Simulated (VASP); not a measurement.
Level of theory: HSE06 screened hybrid, VASP's PBE PAW potentials (set 64) (plane waves; VASP).

The input files of a VASP run:

### INCAR
```
AEXX  =  0.25
ALGO  =  Normal
EDIFF  =  1E-5
ENCUT  =  400
GGA  =  PE
HFSCREEN  =  0.2
ISIF  =  0
ISMEAR  =  0
ISPIN  =  2
ISYM  =  0
LASPH  =  T
LCHARG  =  F
LHFCALC  =  T
LORBIT  =  10
LREAL  =  Auto
LWAVE  =  F
MAGMOM  =  65*0.0154
NELECT  =  261.0
NELM  =  50
NELMIN  =  4
NUPDOWN  =  1
PREC  =  Normal
PRECFOCK  =  Fast
SIGMA  =  0.05
SYSTEM  =  BSi64
```

POSCAR:
```
BSi64
21.8741490
  0.5000000091   0.0000000000   0.0000000000
  0.0000000000   0.5000000091   0.0000000000
  0.0000000000   0.0000000000   0.5000000091
Si B
64 1
direct
  0.5003537914   0.0000348609   0.9997496566
  0.6238458934   0.1261168530   0.1249291437
  0.7492131861   0.2500720015   0.9990401514
  0.8730350319   0.3767408576   0.1228733164
  0.7486468774   0.0007046623   0.2499105688
  0.8748244208   0.1252123342   0.3747069335
  0.9997517793   0.0017818711   0.9993113452
  0.1238005371   0.1276060322   0.1242424787
  0.2477662982   0.2516030535   0.9975946287
  0.3717705819   0.3771958815   0.1219471444
  0.4981997287   0.5010636000   0.9984475234
  0.6224689452   0.6258374935   0.1243076948
  0.7482549545   0.7502196892   0.9995111355
  0.8735092474   0.8764129361   0.1239472720
  0.2494694771   0.0032040544   0.2496315436
  0.3811124889   0.1267726624   0.3805370800
  0.4946622054   0.2560399054   0.2500893387
  0.6224412178   0.3703362601   0.3794740845
  0.7471790597   0.5002986914   0.2493176944
  0.8729194527   0.6267109170   0.3728775007
  0.5017041726   0.9969825790   0.5019528095
  0.6240368410   0.1254319165   0.6245831688
  0.7506245314   0.2487156992   0.5009987401
  0.8749933233   0.3750247526   0.6243056095
  0.7494422209   0.0005572389   0.7493478936
  0.8751987089   0.1261853089   0.8735824224
  0.9994474637   0.5008058542   0.9980053585
  0.1237578963   0.6261576845   0.1234568940
  0.2484883777   0.7514229073   0.9983580044
  0.3733360590   0.8767099803   0.1238790407
  0.9968826553   0.2517195161   0.2479259131
  0.1192263157   0.3790339357   0.3711421655
  0.2482845504   0.5008959214   0.2489461899
  0.3713341264   0.6284300546   0.3722287705
  0.4980724317   0.7519878699   0.2485599726
  0.6244912637   0.8744011696   0.3744706448
  0.0003830483   0.0010386082   0.4992851741
  0.1265289684   0.1265922404   0.6225109169
  0.2486303557   0.2578059046   0.4914806513
  0.3811462312   0.3689617867   0.6226342899
  0.4941465246   0.4999200293   0.4930713544
  0.6236492222   0.6245079307   0.6232881389
  0.7489250598   0.7505037816   0.4993683764
  0.8746710221   0.8758485417   0.6237380338
  0.2498274279   0.0008334168   0.7488875209
  0.3744061362   0.1244073888   0.8760635400
  0.5015668576   0.2478255381   0.7529851654
  0.6244702701   0.3751412055   0.8757293857
  0.7485420433   0.4995732590   0.7490299435
  0.8736810695   0.6253000537   0.8737139707
  0.9988229643   0.7514848703   0.2482958216
  0.1236088106   0.8771408067   0.3729205050
  0.9969671899   0.5023937647   0.4982254459
  0.1237226557   0.6259544580   0.6227315502
  0.2474830569   0.7524348063   0.4981529063
  0.3745574153   0.8735717150   0.6253168353
  0.0010075105   0.2503957263   0.7480560523
  0.1243184427   0.3764524204   0.8720794654
  0.2500360782   0.4999967180   0.7461852963
  0.3734600710   0.6254803497   0.8733964721
  0.5003491623   0.7495475986   0.7498203444
  0.6244562952   0.8753107323   0.8743447273
  0.9994057413   0.7507249934   0.7486294386
  0.1240949820   0.8765304532   0.8735571432
  0.4335722746   0.3118708961   0.4380347014
```

KPOINTS:
```
kpoints
0
G
1 1 1
0 0 0
```

POTCAR, in this order: Si B (PBE.64 set). Program: vasp_gam. Read from the step before: WAVECAR.

Output of the run:

### OSZICAR
```
       N       E                     dE             d eps       ncg     rms          rms(c)
DAV:   1    -0.388569996333E+03   -0.38857E+03   -0.12633E+01   660   0.800E+00    0.194E+01
DAV:   2    -0.388692808321E+03   -0.12281E+00   -0.32929E-01   744   0.123E+00    0.127E+01
DAV:   3    -0.388680537520E+03    0.12271E-01   -0.17612E-02   738   0.244E-01    0.753E+00
DAV:   4    -0.388674294317E+03    0.62432E-02   -0.34436E-03   750   0.113E-01    0.435E+00
DAV:   5    -0.388672131695E+03    0.21626E-02   -0.96426E-04   720   0.568E-02    0.249E+00
DAV:   6    -0.388671399077E+03    0.73262E-03   -0.34967E-04   738   0.325E-02    0.142E+00
DAV:   7    -0.388671173529E+03    0.22555E-03   -0.17094E-04   747   0.210E-02    0.810E-01
DAV:   8    -0.388671110717E+03    0.62811E-04   -0.85698E-05   714   0.132E-02    0.459E-01
DAV:   9    -0.388671099609E+03    0.11109E-04   -0.43147E-05   450   0.809E-03    0.265E-01
DAV:  10    -0.388671101997E+03   -0.23883E-05   -0.28174E-05   387   0.642E-03
   1 F= -.38867110E+03 E0= -.38867109E+03  d E =-.199588E-04  mag=     1.0000
```

OUTCAR:
```
------------------------ aborting loop because EDIFF is reached ----------------------------------------
  volume of cell :     1308.29
      direct lattice vectors                 reciprocal lattice vectors
    10.937074700  0.000000000  0.000000000     0.091432127  0.000000000  0.000000000
     0.000000000 10.937074700  0.000000000     0.000000000  0.091432127  0.000000000
     0.000000000  0.000000000 10.937074700     0.000000000  0.000000000  0.091432127
 POSITION                                       TOTAL-FORCE (eV/Angst)
 -----------------------------------------------------------------------------------
      5.47241      0.00038     10.93434         0.059274     -0.000990     -0.009492
      6.82305      1.37935      1.36636        -0.009247      0.034092     -0.024083
      8.19420      2.73506     10.92658        -0.056644      0.001810     -0.020133
      9.54845      4.12044      1.34387        -0.016895     -0.028937      0.002261
      8.18801      0.00771      2.73329        -0.062377      0.006192      0.019717
      9.56802      1.36946      4.09820         0.010724      0.012799      0.011371
     10.93436      0.01949     10.92954         0.052198     -0.020584     -0.024591
      1.35402      1.39564      1.35885        -0.020619     -0.001893     -0.000738
      2.70984      2.75180     10.91077        -0.050891      0.008510     -0.025999
      4.06608      4.12542      1.33375        -0.016247     -0.007754     -0.008696
      5.44885      5.48017     10.92010         0.061223      0.002178     -0.029614
      6.80799      6.84483      1.35956         0.011843     -0.004516      0.000880
      8.18372      8.20521     10.93173        -0.043272      0.014483     -0.032659
      9.55364      9.58539      1.35562         0.009948     -0.009285     -0.011073
      2.72847      0.03504      2.73024        -0.039981     -0.002356      0.030190
      4.16826      1.38652      4.16196         0.006604      0.041318     -0.027972
      5.41016      2.80033      2.73525         0.083813     -0.007102      0.051939
      6.80769      4.05040      4.15034         0.003462     -0.067926      0.057201
      8.17195      5.47180      2.72681        -0.008006      0.016571     -0.005173
      9.54719      6.85438      4.07819        -0.015260      0.008686      0.025771
      5.48718     10.90407      5.48990         0.079011      0.009096     -0.009482
      6.82514      1.37186      6.83111        -0.016009      0.006749     -0.012409
      8.20964      2.72022      5.47946        -0.089571      0.022858     -0.038232
      9.56987      4.10167      6.82808         0.004618      0.001250     -0.005786
      8.19671      0.00609      8.19567        -0.067631     -0.006780      0.008537
      9.57211      1.38010      9.55444        -0.011027      0.004536      0.005695
     10.93103      5.47735     10.91526         0.039512      0.001431     -0.007871
      1.35355      6.84833      1.35026        -0.001039      0.011167     -0.011775
      2.71774      8.21837     10.91912        -0.049040     -0.003135     -0.009351
      4.08320      9.58864      1.35487        -0.003895      0.003840     -0.017615
     10.90298      2.75308      2.71158         0.076678      0.009381      0.010896
      1.30399      4.14552      4.05921         0.035346     -0.068027      0.052342
      2.71551      5.47834      2.72274        -0.038294     -0.009131      0.000087
      4.06131      6.87319      4.07109         0.006666      0.008705      0.025111
      5.44746      8.22455      2.71852         0.049320      0.003296      0.016099
      6.83011      9.56339      4.09561        -0.001333     -0.004107      0.037182
      0.00419      0.01136      5.46072         0.097354     -0.013661     -0.018452
      1.38386      1.38455      6.80845        -0.032148     -0.003098      0.012444
      2.71929      2.81964      5.37536        -0.114132      0.033735     -0.023197
      4.16862      4.03536      6.80980         0.000783      0.020963     -0.047791
      5.40452      5.46766      5.39276         0.087832     -0.044234     -0.001510
      6.82090      6.83029      6.81695        -0.002446      0.025457     -0.013670
      8.19105      8.20832      5.46163        -0.059407      0.012641     -0.005087
      9.56634      9.57922      6.82187        -0.014527     -0.009694     -0.008444
      2.73238      0.00912      8.19064        -0.068215     -0.016479      0.004529
      4.09491      1.36065      9.58157         0.008748      0.028093     -0.007170
      5.48567      2.71049      8.23546         0.081852      0.010162      0.000715
      6.82988      4.10295      9.57792         0.003031     -0.028888     -0.009453
      8.18686      5.46387      8.19220        -0.052490      0.001444     -0.001518
      9.55552      6.83895      9.55587        -0.008577      0.020457     -0.009938
     10.92420      8.21905      2.71563         0.056911     -0.003331      0.020746
      1.35192      9.59335      4.07866        -0.001427      0.001295      0.040165
     10.90390      5.49472      5.44913         0.071140     -0.019858     -0.007544
      1.35316      6.84611      6.81086        -0.011066      0.007126     -0.012380
      2.70674      8.22944      5.44834        -0.058278      0.011957     -0.006920
      4.09656      9.55432      6.83914        -0.000829      0.017216     -0.019456
      0.01102      2.73860      8.18154         0.068917     -0.000800      0.027285
      1.35968      4.11729      9.53800        -0.006968     -0.029517      0.022371
      2.73466      5.46850      8.16108        -0.057318     -0.016001      0.019237
      4.08456      6.84093      9.55240         0.004933      0.031102     -0.009964
      5.47236      8.19786      8.20084         0.050874      0.008004      0.000316
      6.82973      9.57334      9.56277         0.000652     -0.006081     -0.005608
     10.93058      8.21074      8.18782         0.070021      0.000974      0.010794
      1.35724      9.58668      9.55416        -0.011369     -0.005372     -0.002373
      4.74201      3.41096      4.79082        -0.076812     -0.020040      0.029339
 -----------------------------------------------------------------------------------
    total drift:                               -0.008054      0.004137      0.020851
  FREE ENERGIE OF THE ION-ELECTRON SYSTEM (eV)
  ---------------------------------------------------
  free  energy   TOTEN  =      -388.6711019970 eV

  energy  without entropy=     -388.6710820381  energy(sigma->0) =     -388.67109202

  exchange ACFDT corr.  =         0.00000000  see jH, gK, PRB 81, 115126

 total charge

# of ion       s       p       d       tot
------------------------------------------
    1        0.749   0.968   0.000   1.717
    2        0.766   0.944   0.000   1.710
    3        0.749   0.967   0.000   1.716
    4        0.755   0.964   0.000   1.719
    5        0.749   0.967   0.000   1.715
    6        0.756   0.965   0.000   1.721
    7        0.748   0.966   0.000   1.715
    8        0.749   0.967   0.000   1.716
    9        0.749   0.969   0.000   1.718
   10        0.757   0.969   0.000   1.726
   11        0.749   0.969   0.000   1.718
   12        0.749   0.967   0.000   1.716
   13        0.748   0.966   0.000   1.715
   14        0.754   0.964   0.000   1.718
   15        0.766   0.940   0.000   1.706
   16        0.760   0.940   0.000   1.700
   17        0.755   0.943   0.000   1.698
   18        0.754   0.945   0.000   1.699
   19        0.765   0.944   0.000   1.709
   20        0.754   0.965   0.000   1.719
   21        0.752   0.972   0.000   1.724
   22        0.753   0.965   0.000   1.719
   23        0.750   0.972   0.000   1.722
...
```
(Selected blocks of OUTCAR.)

The cell is charged, with a uniform compensating background. The supercell is sampled at Γ alone, which is coarse: total energies, pressure and levels can be off, energies of defects by several tenths of an eV.

The cell is a supercell with a defect, built from Si (diamond): B_i, charge -2. The unpaired electron is spread over the whole cell (boron's own moment is only 0.003 μB), so it sits in a state like the host's conduction band, and this is no true localised -2 state of the defect. The cell's shape comes from a PBE relaxation.
